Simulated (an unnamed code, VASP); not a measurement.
# SiO2 (amorphous SiO2): VASP beside the unnamed code, part 2 of 2

Aim: how closely do two programs agree when they are given the same cell, functional and k mesh? The cell is taken from a series of runs on this material, whose earlier steps may have relaxed, scaled, displaced or heated it; both programs get it as it stands.

VASP 6.6.1 and the unnamed code.

So far. Step 2 (VASP: single point, PBE, pair 1): The run ends at a pressure of 1.27 GPa, with forces up to 2.5 eV/Å.

### 4. Side by side

Known differences besides the potentials themselves: the cutoff is 420 eV in the unnamed code and 520 eV in VASP (PREC = Accurate, projectors in real space). Total energies have different zeros and are not compared.

The two programs side by side:

| quantity | unnamed code | VASP | difference |
| --- | --- | --- | --- |
| gap on the k mesh (eV) | 4.496 | 4.488 | +0.008 |

Forces on 8 of the 84 atoms, those with the largest forces and the largest differences (eV/Å; atoms numbered as in POSCAR):

| atom | unnamed code x, y, z | VASP x, y, z |
| --- | --- | --- |
| Si3 | 1.033, -0.766, -1.432 | 1.039, -0.759, -1.393 |
| Si4 | -0.892, 1.400, 1.674 | -0.905, 1.376, 1.651 |
| Si6 | -0.087, -0.381, -1.159 | -0.094, -0.358, -1.119 |
| Si11 | -1.903, -1.196, 1.270 | -1.876, -1.178, 1.258 |
| Si15 | 0.664, -1.721, 0.224 | 0.655, -1.704, 0.238 |
| Si16 | 1.340, -0.445, -1.037 | 1.325, -0.441, -1.024 |
| Si22 | -1.361, 1.191, -0.965 | -1.328, 1.174, -0.977 |
| Si28 | 1.320, 1.071, -0.744 | 1.298, 1.053, -0.737 |

The forces differ by 11 meV/Å r.m.s., which is 1.6 % of the r.m.s. force of 0.650 eV/Å (both taken over all components). A gap on the mesh is an upper bound, since the band edges may lie between its points.

### 5. The unnamed code: single point, PBE, pair 2

With cell and atoms fixed, the geometry can't cause a difference; cores, projectors, grids and the points listed under the comparison can. The cell compared in this pair holds 1201.56 Å³, against 1269.82 Å³ for the pair before.

The cell is taken from a series of runs on this material, whose earlier steps may have relaxed, scaled, displaced or heated it; both programs get it as it stands.

input.yaml

```yaml
crystal:
  lattice:
    - [10.59277, 0.04291, 0.16165]
    - [0.04291, 10.70286, -0.09448]
    - [0.16165, -0.09448, 10.60176]
  atoms:
    - { symbol: Si, position: [0.76792, 0.24703, 0.64707] }
    - { symbol: Si, position: [0.55068, 0.81136, 0.67371] }
    - { symbol: Si, position: [0.89963, 0.49252, 0.59962] }
    - { symbol: Si, position: [0.70963, 0.42193, 0.0131] }
    - { symbol: Si, position: [0.26913, 0.78589, 0.70573] }
    - { symbol: Si, position: [0.60732, 0.51163, 0.28122] }
    - { symbol: Si, position: [0.56097, 0.15659, 0.01711] }
    - { symbol: Si, position: [0.96188, 0.49023, 0.05805] }
    - { symbol: Si, position: [0.90916, 0.02002, 0.73612] }
    - { symbol: Si, position: [0.63235, 0.2384, 0.38119] }
    - { symbol: Si, position: [0.12464, 0.93829, 0.89023] }
    - { symbol: Si, position: [0.19267, 0.89469, 0.47111] }
    - { symbol: Si, position: [0.61446, 0.68038, 0.91251] }
    - { symbol: Si, position: [0.12159, 0.06512, 0.1448] }
    - { symbol: Si, position: [0.40871, 0.63033, 0.10166] }
    - { symbol: Si, position: [0.53383, 0.0963, 0.7466] }
    - { symbol: Si, position: [0.98429, 0.38981, 0.34143] }
    - { symbol: Si, position: [0.38285, 0.1213, 0.4994] }
    - { symbol: Si, position: [0.26363, 0.36757, 0.42283] }
    - { symbol: Si, position: [0.74693, 0.69198, 0.48573] }
    - { symbol: Si, position: [0.32574, 0.26042, 0.16212] }
    - { symbol: Si, position: [0.18634, 0.79503, 0.22681] }
    - { symbol: Si, position: [0.87106, 0.13137, 0.29353] }
    - { symbol: Si, position: [0.90672, 0.9157, 0.46993] }
    - { symbol: Si, position: [0.1994, 0.50215, 0.676] }
    - { symbol: Si, position: [0.24501, 0.43823, 0.95001] }
    - { symbol: Si, position: [0.75426, 0.92946, 0.98143] }
    - { symbol: Si, position: [0.95765, 0.77272, 0.07141] }
    - { symbol: O, position: [0.63787, 0.28843, 0.99636] }
    - { symbol: O, position: [0.8126, 0.62, 0.60428] }
    - { symbol: O, position: [0.05418, 0.95178, 0.43818] }
    - { symbol: O, position: [0.64744, 0.19792, 0.73066] }
    - { symbol: O, position: [0.50974, 0.14804, 0.41009] }
    - { symbol: O, position: [0.1037, 0.48279, 0.99731] }
    - { symbol: O, position: [0.72843, 0.1884, 0.26323] }
    - { symbol: O, position: [0.96375, 0.44721, 0.20409] }
    - { symbol: O, position: [0.0556, 0.00377, 0.77313] }
    - { symbol: O, position: [0.89927, 0.46375, 0.44799] }
    - { symbol: O, position: [0.30897, 0.99345, 0.46153] }
    - { symbol: O, position: [0.818, 0.38789, 0.6775] }
    - { symbol: O, position: [0.16658, 0.83547, 0.60824] }
    - { symbol: O, position: [0.82668, 0.0019, 0.86639] }
    - { symbol: O, position: [0.14356, 0.0517, 0.99213] }
    - { symbol: O, position: [0.34256, 0.35708, 0.28404] }
    - { symbol: O, position: [0.12763, 0.4108, 0.37811] }
    - { symbol: O, position: [0.22063, 0.77692, 0.37355] }
    - { symbol: O, position: [0.35356, 0.53659, 0.99331] }
    - { symbol: O, position: [0.48144, 0.12231, 0.89085] }
    - { symbol: O, position: [0.28348, 0.46442, 0.54581] }
    - { symbol: O, position: [0.45788, 0.18078, 0.13469] }
    - { symbol: O, position: [0.27795, 0.23129, 0.48552] }
    - { symbol: O, position: [0.88818, 0.15794, 0.67755] }
    - { symbol: O, position: [0.04279, 0.75342, 0.19575] }
    - { symbol: O, position: [0.42309, 0.1187, 0.64655] }
    - { symbol: O, position: [0.19191, 0.94321, 0.1996] }
    - { symbol: O, position: [0.04498, 0.5006, 0.65153] }
    - { symbol: O, position: [0.85787, 0.77889, 0.42151] }
    - { symbol: O, position: [0.72119, 0.24132, 0.50326] }
    - { symbol: O, position: [0.952, 0.24338, 0.35588] }
    - { symbol: O, position: [0.04417, 0.82352, 0.95277] }
    - { symbol: O, position: [0.71279, 0.79571, 0.9204] }
    - { symbol: O, position: [0.66021, 0.53405, 0.92189] }
    - { symbol: O, position: [0.86169, 0.39996, 0.98552] }
    - { symbol: O, position: [0.5135, 0.71352, 0.02749] }
    - { symbol: O, position: [0.90714, 0.63255, 0.0411] }
    - { symbol: O, position: [0.67827, 0.60864, 0.37609] }
    - { symbol: O, position: [0.96945, 0.08283, 0.17835] }
    - { symbol: O, position: [0.24024, 0.6398, 0.72804] }
    - { symbol: O, position: [0.40399, 0.80945, 0.63471] }
    - { symbol: O, position: [0.55903, 0.69653, 0.77247] }
    - { symbol: O, position: [0.87515, 0.92204, 0.62219] }
    - { symbol: O, position: [0.2383, 0.41435, 0.7965] }
    - { symbol: O, position: [0.20209, 0.17915, 0.2035] }
    - { symbol: O, position: [0.25546, 0.87121, 0.83562] }
    - { symbol: O, position: [0.63741, 0.78343, 0.54821] }
    - { symbol: O, position: [0.65128, 0.03221, 0.0409] }
    - { symbol: O, position: [0.47605, 0.57095, 0.22576] }
    - { symbol: O, position: [0.58374, 0.38125, 0.3572] }
    - { symbol: O, position: [0.84454, 0.87742, 0.09405] }
    - { symbol: O, position: [0.29003, 0.71765, 0.144] }
    - { symbol: O, position: [0.28762, 0.31466, 0.02532] }
    - { symbol: O, position: [0.584, 0.95105, 0.72972] }
    - { symbol: O, position: [0.83328, 0.02056, 0.39016] }
    - { symbol: O, position: [0.6959, 0.47563, 0.15802] }
kpoints:
  mp_grid: { grid: [1, 1, 1] }
hamiltonian:
  xc: pbe
scf:
  occupations: { method: fermi_dirac, width: 0.025 }
output:
  forces: true
  stress: true
  populations: true
  dos:
    method: { smearing: { sigma: 0.08 } }
    de: 0.05
    projected: { site_lists: { O: [O], Si: [Si] } }
  eigenvalues: true
  write_density: true
  write_potential: true
  volumetric_format: npy
```

Command:

```sh
> dft run input.yaml --threads 4 --pin off --max-ram 8192MiB --backend cpu --events-out ev --progress --plain --runs-dir out
```

Numbers of over 12 decimals in the logs are rounded to 6 here.

Output:

```text
[...]
Crystal: 84 atoms, lattice volume = 1201.558 Å³
Basis set: ecut = 420 eV, 23473 PW (Γ), exchange–correlation on 144×144×144 points (8 copies of the dense FFT grid, shifted against one another)
Bands: 308, of which v1, the nominal top of the filled ones, is band 224 counted from 1 (223 counted from 0)
Symmetry: 1 space group operations
[...]
k-points: 1
[...]
P = ⅓ Tr σ = -0.0139 GPa (-0.139 kbar)
--- Band table (eV) ---
  k-point 0: bands = [... 220 lower, 1.2811, 1.3519, 1.4254, 1.5094, 6.7353, 8.0546, 8.4088, 8.4324, ... 80 higher]
--- Löwdin populations: 84 sites ---
  site symbol       q [e]
     0     Si      2.2077
     1     Si      2.2062
     2     Si      2.2098
     3     Si      2.2221
     4     Si      2.2098
     5     Si      2.2093
     6     Si      2.2136
     7     Si      2.2084
[...]
80      O      6.7814
    81      O      6.7913
    82      O      6.7834
    83      O      6.7999
  spilling = 0.013701 (of n_electrons = 448.000000)
```

The job ended after 19 s (4 threads of Arm Neoverse V1, shared host; peak memory 1.3 GiB).

### 6. VASP: single point, PBE, pair 2

The same cell, functional, mesh and smearing now go to VASP, with its own data sets.

INCAR

```
SYSTEM = SiO2
PREC = Accurate
ENCUT = 600
EDIFF = 1E-06
NELM = 120
ISMEAR = -1
SIGMA = 0.025
LREAL = Auto
ALGO = Normal
GGA = PE
NBANDS = 288
LORBIT = 11
LWAVE = .FALSE.
LCHARG = .FALSE.
ISIF = 2
LASPH = .TRUE.
GGA_COMPAT = .FALSE.
EFERMI = MIDGAP
NCORE = 2
```

POSCAR

```
SiO2
1.0
   10.5927700000      0.0429100000      0.1616500000
    0.0429100000     10.7028600000     -0.0944800000
    0.1616500000     -0.0944800000     10.6017600000
Si O
28 56
Direct
    0.7679200000      0.2470300000      0.6470700000
    0.5506800000      0.8113600000      0.6737100000
    0.8996300000      0.4925200000      0.5996200000
    0.7096300000      0.4219300000      0.0131000000
    0.2691300000      0.7858900000      0.7057300000
    0.6073200000      0.5116300000      0.2812200000
    0.5609700000      0.1565900000      0.0171100000
    0.9618800000      0.4902300000      0.0580500000
    0.9091600000      0.0200200000      0.7361200000
    0.6323500000      0.2384000000      0.3811900000
    0.1246400000      0.9382900000      0.8902300000
    0.1926700000      0.8946900000      0.4711100000
    0.6144600000      0.6803800000      0.9125100000
    0.1215900000      0.0651200000      0.1448000000
    0.4087100000      0.6303300000      0.1016600000
    0.5338300000      0.0963000000      0.7466000000
    0.9842900000      0.3898100000      0.3414300000
    0.3828500000      0.1213000000      0.4994000000
    0.2636300000      0.3675700000      0.4228300000
    0.7469300000      0.6919800000      0.4857300000
    0.3257400000      0.2604200000      0.1621200000
    0.1863400000      0.7950300000      0.2268100000
    0.8710600000      0.1313700000      0.2935300000
    0.9067200000      0.9157000000      0.4699300000
    0.1994000000      0.5021500000      0.6760000000
    0.2450100000      0.4382300000      0.9500100000
    0.7542600000      0.9294600000      0.9814300000
    0.9576500000      0.7727200000      0.0714100000
    0.6378700000      0.2884300000      0.9963600000
    0.8126000000      0.6200000000      0.6042800000
    0.0541800000      0.9517800000      0.4381800000
    0.6474400000      0.1979200000      0.7306600000
    0.5097400000      0.1480400000      0.4100900000
    0.1037000000      0.4827900000      0.9973100000
    0.7284300000      0.1884000000      0.2632300000
    0.9637500000      0.4472100000      0.2040900000
    0.0556000000      0.0037700000      0.7731300000
    0.8992700000      0.4637500000      0.4479900000
    0.3089700000      0.9934500000      0.4615300000
    0.8180000000      0.3878900000      0.6775000000
    0.1665800000      0.8354700000      0.6082400000
    0.8266800000      0.0019000000      0.8663900000
    0.1435600000      0.0517000000      0.9921300000
    0.3425600000      0.3570800000      0.2840400000
    0.1276300000      0.4108000000      0.3781100000
    0.2206300000      0.7769200000      0.3735500000
    0.3535600000      0.5365900000      0.9933100000
    0.4814400000      0.1223100000      0.8908500000
    0.2834800000      0.4644200000      0.5458100000
    0.4578800000      0.1807800000      0.1346900000
    0.2779500000      0.2312900000      0.4855200000
    0.8881800000      0.1579400000      0.6775500000
    0.0427900000      0.7534200000      0.1957500000
    0.4230900000      0.1187000000      0.6465500000
    0.1919100000      0.9432100000      0.1996000000
    0.0449800000      0.5006000000      0.6515300000
    0.8578700000      0.7788900000      0.4215100000
    0.7211900000      0.2413200000      0.5032600000
    0.9520000000      0.2433800000      0.3558800000
    0.0441700000      0.8235200000      0.9527700000
    0.7127900000      0.7957100000      0.9204000000
    0.6602100000      0.5340500000      0.9218900000
    0.8616900000      0.3999600000      0.9855200000
    0.5135000000      0.7135200000      0.0274900000
    0.9071400000      0.6325500000      0.0411000000
    0.6782700000      0.6086400000      0.3760900000
    0.9694500000      0.0828300000      0.1783500000
    0.2402400000      0.6398000000      0.7280400000
    0.4039900000      0.8094500000      0.6347100000
    0.5590300000      0.6965300000      0.7724700000
    0.8751500000      0.9220400000      0.6221900000
    0.2383000000      0.4143500000      0.7965000000
    0.2020900000      0.1791500000      0.2035000000
    0.2554600000      0.8712100000      0.8356200000
    0.6374100000      0.7834300000      0.5482100000
    0.6512800000      0.0322100000      0.0409000000
    0.4760500000      0.5709500000      0.2257600000
    0.5837400000      0.3812500000      0.3572000000
    0.8445400000      0.8774200000      0.0940500000
    0.2900300000      0.7176500000      0.1440000000
    0.2876200000      0.3146600000      0.0253200000
    0.5840000000      0.9510500000      0.7297200000
    0.8332800000      0.0205600000      0.3901600000
    0.6959000000      0.4756300000      0.1580200000
```

KPOINTS

```
Automatic mesh
0
Gamma
1 1 1
0 0 0
```

The projector-augmented-wave data sets are Si and O (PBE family, release 64).

Command:

```sh
> mpirun -np 8 vasp_gam
```

Output:

```text
[... set-up lines as in an earlier step ...]
 entering main loop
       N       E                     dE             d eps       ncg     rms          rms(c)
DAV:   1     0.440109824940E+04    0.44011E+04   -0.28524E+05   584   0.170E+03
DAV:   2    -0.351592636720E+03   -0.47527E+04   -0.45809E+04   712   0.388E+02
DAV:   3    -0.737639572176E+03   -0.38605E+03   -0.38362E+03   688   0.117E+02
DAV:   4    -0.745693369504E+03   -0.80538E+01   -0.80194E+01   704   0.182E+01
[...]
DAV:  15    -0.657834379173E+03    0.51263E-04   -0.45380E-05   632   0.309E-02    0.883E-03
DAV:  16    -0.657834378425E+03    0.74758E-06   -0.32386E-05   696   0.151E-02    0.121E-02
DAV:  17    -0.657834378036E+03    0.38921E-06   -0.29540E-06   544   0.387E-03
   1 F= -.65783438E+03 E0= -.65783438E+03  d E =0.000000E+00
```

OUTCAR, selected parts (step 6):

```text
  Total       -1.0098917     -0.9085018     -0.9113649     -0.1012034     -0.0512870      0.1626341
  in kB       -1.3466068     -1.2114118     -1.2152295     -0.1349463     -0.0683869      0.2168591
  external PRESSURE =      -1.2577494 kB  Pullay stress =       0.0000000 kB

 POSITION                                       TOTAL-FORCE (eV/Angst)
 -----------------------------------------------------------------------------------
      8.24960      2.61574      6.96088         0.001398      0.027459      0.005661
      5.97695      8.64385      7.15487         0.019944      0.009323     -0.032052
      9.64764      5.25332      6.45592         0.012235      0.002027      0.053201
      7.53717      4.54507      0.21373        -0.009862     -0.031854     -0.041063
      2.99864      8.35614      7.45123         0.003246     -0.022597      0.022682
      6.50061      5.47539      3.03126         0.001175      0.012558      0.037387
      5.95171      1.69842      0.25728         0.013106      0.001177      0.038623
     10.21939      5.28265      0.72460         0.012418     -0.004855     -0.002992
      9.75038      0.18373      7.94924         0.002169      0.012701      0.007849
      6.77019      2.54268      4.12098        -0.028216     -0.004380     -0.012258
      1.50445      9.96363      9.36950         0.024324      0.014671     -0.014827
      2.15546      9.53950      4.94121         0.027264      0.030549     -0.001608
[...]
10.49828      4.18206      3.74204         0.002576      0.026564     -0.017851
[...]
-----------------------------------------------------------------------------------
    total drift:                                0.012620      0.012024     -0.002041

  FREE ENERGIE OF THE ION-ELECTRON SYSTEM (eV)
  ---------------------------------------------------
  free  energy   TOTEN  =      -657.8343780359 eV

  energy  without entropy=     -657.8343780359  energy(sigma->0) =     -657.83437804

[... 1 part as in an earlier step ...]

[... 2 further parts left out ...]
[key lines of the parts left out:]
E-fermi :   2.8477
```

The run ends at a pressure of -0.13 GPa, with forces up to 0.055 eV/Å.

### 7. Differences

What differs besides the data sets and the points named for the pairs above, as far as they apply: the cutoff is 420 eV in the unnamed code and 600 eV in VASP (PREC = Accurate, projectors in real space). Total energies have different zeros and are not compared.

The two programs side by side:

```csv
quantity,unnamed code,VASP,difference
pressure (GPa),-0.01,-0.13,+0.11
gap on the k mesh (eV),5.226,5.226,0.000
```

The largest component of a force difference here is 57 meV/Å. A gap on the mesh is an upper bound, since the band edges may lie between its points.

### 8. Outcome

```
r.m.s. force difference (single point, PBE, pair 1) : 1.6 % of the r.m.s. force
r.m.s. force difference (single point, PBE, pair 2) : 13 meV/Å
```

In words: The r.m.s. force difference is 13 meV/Å (single point, PBE, pair 2), beyond the 12 meV/Å picked in this series as the mark of a large difference. What causes the difference of the single point, PBE, pair 2 pair stays open here. Such differences can come from data sets, numerical settings and the points named under the comparisons, not from the functional's error against experiment.

[Lines on the potential files, build, host, timing and source positions are cut from VASP's logs without a mark.]

[Logs are printed without paths, hosts, clocks, repeated set-up lines and the standing remarks that a program may print on its own settings, such as how far it seeks lower states.]

[Hosts, paths, dates, database ids (printed as entryN), source tags and the programs' standing remarks are cut or masked in the printed files.]

[VASP runs that did not converge can be left out without a line of their own.]
